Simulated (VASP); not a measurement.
# AlGa3As4 (an interface model) in VASP: a series of runs

The runs below take AlGa3As4 (an interface model) through single point, with PBEsol.

Program: VASP 6.6.1. These are calculated values, not measurements. Logs are shortened: lines on timing, memory, paths and dates and some standing lists are left out, and cuts for length are marked.

**1. The cell of the first run**

The cell holds layers of an interface, 8 atoms: a = 4.012 Å, b = 4.012 Å, c = 11.311 Å, α = 90.00°, β = 90.00°, γ = 90.00°.

**2. Single point, PBEsol**

File INCAR:

```
SYSTEM = AlGa3As4
ALGO     = Normal         ! electronic algorithm
EDIFF    = 1E-6           ! SCF threshold, eV
ENCUT    = 520            ! plane-wave cutoff, eV
GGA      = PS             ! functional
ISIF     = 2              ! what is computed and relaxed
ISMEAR   = -1             ! smearing method
LASPH    = .TRUE.         ! aspherical terms in the spheres
LCHARG   = .TRUE.         ! write CHGCAR
LELF     = .TRUE.         ! ELF
LREAL    = .FALSE.        ! projectors in reciprocal space
LVHAR    = .TRUE.       
LWAVE    = .FALSE.        ! write WAVECAR
NBANDS   = 41             ! bands
NELM     = 80             ! most SCF steps
PREC     = Accurate       ! precision mode
SIGMA    = 0.05           ! smearing width, eV
```

File KPOINTS:

```
k-points
0
G
  4 4 1
  0 0 0
```

File POSCAR:

```
AlGa3As4
1.0
    2.8370490000      2.8370490000      0.0000000000
   -2.8370490000      2.8370490000      0.0000000000
    0.0000000000      0.0000000000     11.3111880000
Ga As Al
3 4 1
Direct
    0.9942690000      0.9819320000      0.0163130000
    0.9592800000      0.0084850000      0.4990480000
    0.5055310000      0.5112800000      0.2597090000
    0.4999260000      0.9998690000      0.1282960000
    0.5075730000      0.0047350000      0.6232980000
    0.9603380000      0.5268010000      0.3677570000
    0.0015590000      0.4677180000      0.8690160000
    0.5032980000      0.4689890000      0.7591430000
```

Potentials or basis: VASP PAW PBE potentials, release 64 (Ga_d, As, Al).

Command:

```console
$ cat potpaw_PBE.64/Ga_d/POTCAR potpaw_PBE.64/As/POTCAR potpaw_PBE.64/Al/POTCAR > POTCAR
$ mpirun -np 1 vasp_std > vasp.out
```

OUTCAR:

```text
SYSTEM = AlGa3As4
   EDIFF = 1E-6
   ENCUT = 520
   GGA = PS
   ISIF = 2
   ISMEAR = -1
   LASPH = .TRUE.
   LREAL = .FALSE.
   NELM = 80
   PREC = Accurate

 ion  position               nearest neighbor table
   1  0.994  0.982  0.016-   4 2.35   4 2.39   7 2.56   7 2.65
   2  0.959  0.008  0.499-   5 2.29   6 2.44   6 2.56   5 2.61
   3  0.506  0.511  0.260-   6 2.20   4 2.46   6 2.51   4 2.53
   4  0.500  1.000  0.128-   1 2.35   1 2.39   3 2.46   3 2.53
   5  0.508  0.005  0.623-   2 2.29   8 2.41   2 2.61   8 2.64
   6  0.960  0.527  0.368-   3 2.20   2 2.44   3 2.51   2 2.56
   7  0.002  0.468  0.869-   8 2.35   8 2.37   1 2.56   1 2.65
   8  0.503  0.469  0.759-   7 2.35   7 2.37   5 2.41   5 2.64

  LATTYP: Found a simple tetragonal cell.
 ALAT       =     4.0121931729
 C/A-ratio  =     2.8192032418

  Lattice vectors:

 A1 = (   2.8370490000,   2.8370490000,   0.0000000000)
 A2 = (  -2.8370490000,   2.8370490000,   0.0000000000)
 A3 = (   0.0000000000,   0.0000000000,  11.3111880000)

Analysis of symmetry for initial positions (statically):
=====================================================================
 Subroutine PRICEL returns:
 Original cell was already a primitive cell.

 Routine SETGRP: Setting up the symmetry group for a
 simple tetragonal supercell.

 Subroutine GETGRP returns: Found  1 space group operations
 (whereof  1 operations were pure point group operations)
 out of a pool of 16 trial point group operations.

The static configuration has the point symmetry C_1 .

Analysis of symmetry for dynamics (positions and initial velocities):
=====================================================================
 Subroutine PRICEL returns:
 Original cell was already a primitive cell.

 Routine SETGRP: Setting up the symmetry group for a
 simple tetragonal supercell.

 Subroutine GETGRP returns: Found  1 space group operations
 (whereof  1 operations were pure point group operations)
 out of a pool of 16 trial point group operations.

The dynamic configuration has the point symmetry C_1 .

 Subroutine INISYM returns: Found  1 space group operations
 (whereof  1 operations are pure point group operations),
 and found     1 'primitive' translations

----------------------------------------------------------------------------------------

                                     Primitive cell

  volume of cell :     182.0840

  direct lattice vectors                    reciprocal lattice vectors
     2.837049000  2.837049000  0.000000000     0.176239466  0.176239466  0.000000000
    -2.837049000  2.837049000  0.000000000    -0.176239466  0.176239466  0.000000000
     0.000000000  0.000000000 11.311188000     0.000000000  0.000000000  0.088408043

  length of vectors
     4.012193173  4.012193173 11.311188000     0.249240243  0.249240243  0.088408043

  position of ions in fractional coordinates (direct lattice)
     0.994269000  0.981932000  0.016313000
     0.959280000  0.008485000  0.499048000
     0.505531000  0.511280000  0.259709000
     0.499926000  0.999869000  0.128296000
     0.507573000  0.004735000  0.623298000
     0.960338000  0.526801000  0.367757000
     0.001559000  0.467718000  0.869016000
     0.503298000  0.468989000  0.759143000

  ion indices of the primitive-cell ions
   primitive index   ion index
                 1           1
                 2           2
                 3           3
                 4           4
                 5           5
                 6           6
                 7           7
                 8           8

----------------------------------------------------------------------------------------

 KPOINTS: k-points

Automatic generation of k-mesh.
 Grid dimensions read from file:
 generate k-points for:    4    4    1

 Generating k-lattice:

  Cartesian coordinates                     Fractional coordinates (reciprocal lattice)
     0.044059866  0.044059866  0.000000000     0.250000000  0.000000000  0.000000000
    -0.044059866  0.044059866  0.000000000     0.000000000  0.250000000  0.000000000
     0.000000000  0.000000000  0.088408043     0.000000000  0.000000000  1.000000000

  Length of vectors
     0.062310061  0.062310061  0.088408043

  Shift w.r.t. Gamma in fractional coordinates (k-lattice)
     0.000000000  0.000000000  0.000000000

 Subroutine IBZKPT returns following result:
 ===========================================

 Found     10 irreducible k-points:

 Following reciprocal coordinates:
            Coordinates               Weight
  0.000000  0.000000  0.000000      1.000000
  0.250000  0.000000  0.000000      2.000000
  0.000000  0.250000  0.000000      2.000000
  0.500000  0.000000  0.000000      1.000000
  0.000000  0.500000  0.000000      1.000000
  0.250000  0.250000  0.000000      2.000000
 -0.250000  0.250000  0.000000      2.000000
  0.500000  0.250000  0.000000      2.000000
 -0.250000  0.500000  0.000000      2.000000
  0.500000  0.500000  0.000000      1.000000
   k-points           NKPTS =     10   k-points in BZ     NKDIM =     10   number of bands    NBANDS=     41
   number of dos      NEDOS =    301   number of ions     NIONS =      8
   total plane-waves  NPLWV =  75600
   dimension x,y,z NGX =    30 NGY =   30 NGZ =   84
   dimension x,y,z NGXF=    60 NGYF=   60 NGZF=  168
   ions per type =               3   4   1
   NGX,Y,Z   is equivalent  to a cutoff of  12.43, 12.43, 12.35 a.u.
   NGXF,Y,Z  is equivalent  to a cutoff of  24.86, 24.86, 24.69 a.u.
 SYSTEM =  AlGa3As4
   PREC   = accura    normal or accurate (medium, high low for compatibility)
   ISTART =      0    job   : 0-new  1-cont  2-samecut
   ICHARG =      2    charge: 1-file 2-atom 10-const
   ISPIN  =      1    spin polarized calculation?
   LNONCOLLINEAR =      F non collinear calculations
   LSORBIT =      F    spin-orbit coupling
   LASPH  =      T    aspherical Exc in radial PAW
   ENCUT  =  520.0 eV  38.22 Ry    6.18 a.u.   7.46  7.46 21.03*2*pi/ulx,y,z
   NELM   =     80;   NELMIN=  2; NELMDL= -5     # of ELM steps
   EDIFF  = 0.1E-05   stopping-criterion for ELM
   LREAL  =      F    real-space projection
   EDIFFG = 0.1E-04   stopping-criterion for IOM
   NSW    =      0    number of steps for IOM
   IBRION =     -1    ionic relax: 0-MD 1-quasi-New 2-CG
   NFREE  =      0    steps in history (QN), initial steepest desc. (CG)
   ISIF   =      2    stress and relaxation
   ISYM   =      2    0-nonsym 1-usesym 2-fastsym
   POTIM  = 0.5000    time-step for ionic-motion
   TEBEG  =    0.0;   TEEND  =   0.0 temperature during run
   PSTRESS=    0.0 pullay stress
   NELECT =      62.0000    total number of electrons
   NUPDOWN=      -1.0000    fix difference up-down
   EMIN   =  10.00;   EMAX   =-10.00  energy-range for DOS
   EFERMI =   0.00;   METHOD = LEGACY
   ISMEAR =    -1;   SIGMA  =   0.05  broadening in eV -4-tet -1-fermi 0-gaus
   EFERMI_NEDOS =   21; number of points for ismear=-14 and -15
   IALGO  =     38    algorithm
   IMIX   =      4    mixing-type and parameters
     AMIX     =   0.40;   BMIX     =  1.00
     AMIX_MAG =   1.60;   BMIX_MAG =  1.00
  volume/ion in A,a.u.               =      22.76       153.60
  Fermi-wavevector in a.u.,A,eV,Ry     =   1.143180  2.160298 17.780929  1.306861
  Thomas-Fermi vector in A             =   2.279876
   LORBIT       =      0    0 simple, 1 ext, 2 COOP (PROOUT), +10 PAW based schemes
   GGA     = PS    functional components
   LHFCALC =     F    Hartree Fock is set to
   AEXX    =    0.0000 exact exchange contribution
   IVDW    =     0    specifies the selected vdW correction
   LEPSILON=     F    determine dielectric tensor
   LRPA    =     F    only Hartree local field effects (RPA)
 non-spin polarized calculation
  energy-cutoff  :      520.00
  volume of cell :      182.08
 maximum number of plane-waves:      4963
 NGX is ok and might be reduce to    30
   NGX = 15   NGY = 15   NGZ = 43

 number of electron      61.9999991 magnetization

 Free energy of the ion-electron system (eV)
  ---------------------------------------------------
  ext. energy  EPLUGINS =         0.00000000
  ---------------------------------------------------
  free energy    TOTEN  =       -36.16694457 eV

  energy without entropy =      -36.16514871  energy(sigma->0) =      -36.16604664

 E-fermi :   4.2572     XC(G=0):  -9.5906

 val. band max:        4.0802036457   @ k =   0.0000   0.0000   0.0000
 cond. band min:       4.4568750005   @ k =   0.0000   0.5000   0.0000
 fundamental gap:      0.3766713548
 Fermi energy:         4.2572467489

 k-point     1 :       0.0000    0.0000    0.0000
  band No.  band energies     occupation
      1     -11.3201      2.00000
      2     -11.1686      2.00000
      3     -11.1355      2.00000
      4     -11.1057      2.00000
      5     -11.0797      2.00000
      6     -11.0740      2.00000
[... 33 lines left out ...]
     40       7.6039      0.00000
     41       8.0253      0.00000

 k-point     2 :       0.2500    0.0000    0.0000
  band No.  band energies     occupation
      1     -11.3173      2.00000
      2     -11.1746      2.00000
      3     -11.1340      2.00000
      4     -11.1031      2.00000
      5     -11.0805      2.00000
      6     -11.0671      2.00000
[... 33 lines left out ...]
     40       8.5569      0.00000
     41       9.0396      0.00000

 k-point     3 :       0.0000    0.2500    0.0000
  band No.  band energies     occupation
      1     -11.3146      2.00000
      2     -11.1857      2.00000
      3     -11.1535      2.00000
      4     -11.0956      2.00000
      5     -11.0823      2.00000
      6     -11.0581      2.00000
[... 259 lines left out ...]
      2     -11.2161      2.00000
      3     -11.1400      2.00000
      4     -11.0949      2.00000
      5     -11.0862      2.00000
      6     -11.0353      2.00000
[... 33 lines left out ...]
     40       9.4524      0.00000
     41       9.5975      0.00000

 k-point    10 :       0.5000    0.5000    0.0000
  band No.  band energies     occupation
      1     -11.3178      2.00000
      2     -11.2216      2.00000
      3     -11.1198      2.00000
      4     -11.1014      2.00000
      5     -11.0853      2.00000
      6     -11.0371      2.00000
[... 33 lines left out ...]
     40       9.2108      0.00000
     41       9.2851      0.00000

------------------------ aborting loop because EDIFF is reached ----------------------------------------

  FORCE on cell =-STRESS in cart. coord.  units (eV):
  Direction    XX          YY          ZZ          XY          YZ          ZX
  --------------------------------------------------------------------------------------
  -------------------------------------------------------------------------------------
  Total        2.4547666      2.6227416      0.9069020      4.5854481      1.0957794     -0.1042098
  in kB       21.5997583     23.0777887      7.9799296     40.3478572      9.6418819     -0.9169533
  external PRESSURE =      17.5524922 kB  Pullay stress =       0.0000000 kB

 VOLUME and BASIS-vectors are now :
 -----------------------------------------------------------------------------
  energy-cutoff  :      520.00
  volume of cell :      182.08
      direct lattice vectors                 reciprocal lattice vectors
     2.837049000  2.837049000  0.000000000     0.176239466  0.176239466  0.000000000
    -2.837049000  2.837049000  0.000000000    -0.176239466  0.176239466  0.000000000
     0.000000000  0.000000000 11.311188000     0.000000000  0.000000000  0.088408043

 POSITION                                       TOTAL-FORCE (eV/Angst)
 -----------------------------------------------------------------------------------
      0.03500      5.60658      0.18452         0.345429      0.145962     -1.784908
      2.69745      2.74560      5.64483         0.720312      1.406507     -0.426318
     -0.01631      2.88474      2.93762        -1.532773     -1.833011     -1.799687
     -1.41836      4.25499      1.45118        -0.406729     -0.102067      0.889496
      1.42658      1.45344      7.05024        -0.608820     -1.771189      0.672301
      1.22997      4.21909      4.15977         2.226900      1.412963      1.802254
     -1.32252      1.33136      9.82960        -0.173155      0.219954      1.886589
      0.09734      2.75843      8.58681        -0.571164      0.520881     -1.239726
 -----------------------------------------------------------------------------------
    total drift:                               -0.000976      0.000822      0.002795

  FREE ENERGIE OF THE ION-ELECTRON SYSTEM (eV)
  ---------------------------------------------------
  free  energy   TOTEN  =       -36.1669445680 eV

  energy  without entropy=      -36.1651487113  energy(sigma->0) =      -36.16604664
```

Run time: 2 min. Hardware: 1 thread of Intel Xeon Platinum 8259CL at 2.50GHz (Skylake/Cascade Lake), shared host; peak memory 0.29 GiB.

Results:

```
Free energy            : -36.1669 eV
Pressure               : 1.8 GPa
Largest force          : 3.194 eV/Å
Band gap on the k mesh : 0.38 eV (least direct gap 0.40 eV)
```

Forces in eV/Å, atoms in the order of the input:
```
Ga   0.345  0.146 -1.785
Ga   0.720  1.407 -0.426
Ga  -1.533 -1.833 -1.800
As  -0.407 -0.102  0.889
As  -0.609 -1.771  0.672
As   2.227  1.413  1.802
As  -0.173  0.220  1.887
Al  -0.571  0.521 -1.240
```

Stress tensor (GPa, compression positive):
```
 2.16  4.03 -0.09
 4.03  2.31  0.96
-0.09  0.96  0.80
```

Levels at points of the mesh, in eV from the valence-band top:
| k point | band 28 | band 29 | band 30 | band 31 | band 32 | band 33 | band 34 | band 35 |
| --- | --- | --- | --- | --- | --- | --- | --- | --- |
| (0.00, 0.00, 0.00) | -1.69 | -0.71 | -0.35 | 0.00 | 0.40 | 0.81 | 1.36 | 1.42 |
| (0.50, 0.00, 0.00) | -1.53 | -1.23 | -0.95 | -0.85 | 0.73 | 1.18 | 2.63 | 2.77 |
| (0.00, 0.50, 0.00) | -1.78 | -1.41 | -1.08 | -0.95 | 0.38 | 0.85 | 2.14 | 2.27 |
| (0.50, 0.50, 0.00) | -2.92 | -2.85 | -2.76 | -2.72 | 0.88 | 0.97 | 1.08 | 1.78 |

Caveat: the k points lie up to 0.56 Å⁻¹ apart; the PAW data sets were made with another functional, which shifts forces and pressure a little.

(Continued in part 2 of 2.)
